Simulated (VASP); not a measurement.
```xyz
1
Lattice="-2.1643 2.1486 2.1734 2.1643 -2.1486 2.1734 2.1643 2.1486 -2.1734" Properties=species:S:1:pos:R:3 pbc="T T T"
Na     0.0000     0.0000     0.0000
```

The base run (VASP): PBE GGA, plane waves, VASP's PBE PAW potentials (set 64). Run with 400 eV cut-off, 11×11×11 Γ-centred mesh, first-order Methfessel-Paxton smearing of 0.10 eV, potentials Na_pv.

One setting is varied; ΔE counts from the base run, whose mesh is itself not converged to a few meV/atom: the denser 13×13×13 mesh still differs by 3.8 meV/atom. The small ΔE of the 7×7×7 mesh is thus no proof that it is converged. The base run took about 40 core-seconds. Costs are core time on shared hosts, one run each; read them as rough ratios.

Pressures at a finite cut-off, here 400 eV, hold a Pulay part, which wasn't tested here.

```
setting                               cost over the base run  electronic steps  ΔE (meV/atom)  pressure (GPa)
------------------------------------  ----------------------  ----------------  -------------  --------------
KPOINTS 5×5×5 Monkhorst-Pack mesh                  about 1/4                 9            9.6           -0.74
KPOINTS 4×4×4 Monkhorst-Pack mesh                  about 1/4                 9           25.0           -0.68
KPOINTS 7×7×7 Monkhorst-Pack mesh                  about 1/3                 9            2.1           -0.76
base run                                           reference                 9            0.0           -0.76
KPOINTS 13×13×13 Monkhorst-Pack mesh    within a factor of 2                 9            3.8           -0.75
```

Left out are runs that failed, have no time on record or changed the cell.

The compound is Na in the bcc structure. The cell was not relaxed at this level, it is distorted from the ideal structure.
